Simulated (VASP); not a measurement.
Given:

```
CELL_PARAMETERS angstrom
      0.00000     2.96052     2.96052
      2.96052     0.00000     2.96052
      2.96052     2.96052     0.00000
ATOMIC_POSITIONS crystal
  Cd 0.00000 0.00000 0.00000
  S  0.25000 0.25000 0.25000
```

Computed with PBE GGA, VASP's PBE PAW potentials (set 64) (plane waves; VASP 6.6.1). Run with 480 eV cut-off, 10×10×10 Γ-centred mesh, Gaussian smearing of 0.050 eV, potentials Cd S.

Each row applies one change to this cell, which was relaxed at other settings and keeps the small stress of the first row; at a fixed cut-off the stress holds a Pulay part, so it need not integrate to ΔE exactly. Stress is in GPa, positive when the cell is compressed; gaps are those on the k-mesh, and 0.00 means metallic.

| change | ΔE (meV/atom) | σxx | σyy | σzz | largest shear component, with its sign (GPa) | gap (eV) |
|---|---|---|---|---|---|---|
| none | 0.0 | 0.42 | 0.42 | 0.42 | 0.00 | 1.05 |
| biaxial strain of +0.5 % in the xy plane | -0.3 | -0.16 | -0.16 | -0.06 | 0.00 | 1.02 |
| biaxial strain of -0.5 % in the xy plane | 1.2 | 1.01 | 1.01 | 0.92 | 0.00 | 1.07 |
| biaxial strain of +1.0 % in the xy plane | 0.3 | -0.71 | -0.71 | -0.51 | 0.00 | 0.99 |
| biaxial strain of -1.0 % in the xy plane | 3.5 | 1.64 | 1.64 | 1.45 | 0.00 | 1.08 |
| biaxial strain of +1.5 % in the xy plane | 1.8 | -1.23 | -1.23 | -0.93 | 0.00 | 0.95 |
| biaxial strain of -1.5 % in the xy plane | 6.7 | 2.29 | 2.29 | 2.02 | 0.00 | 1.10 |
| biaxial strain of +2.0 % in the xy plane | 4.2 | -1.73 | -1.73 | -1.33 | 0.00 | 0.92 |
| biaxial strain of -2.0 % in the xy plane | 11.0 | 2.97 | 2.97 | 2.62 | 0.00 | 1.12 |
| biaxial strain of +2.5 % in the xy plane | 7.3 | -2.21 | -2.21 | -1.70 | 0.00 | 0.89 |
| biaxial strain of -2.5 % in the xy plane | 16.3 | 3.69 | 3.69 | 3.26 | 0.00 | 1.13 |
| biaxial strain of +3.0 % in the xy plane | 11.3 | -2.67 | -2.67 | -2.05 | 0.00 | 0.86 |
| biaxial strain of -3.0 % in the xy plane | 22.8 | 4.43 | 4.43 | 3.93 | 0.00 | 1.15 |

Failed runs are left out, and for metals the shear rows, which the mesh's noise covers.

The compound is CdS in the zinc blende structure, a metastable form; wurtzite is the usual one.
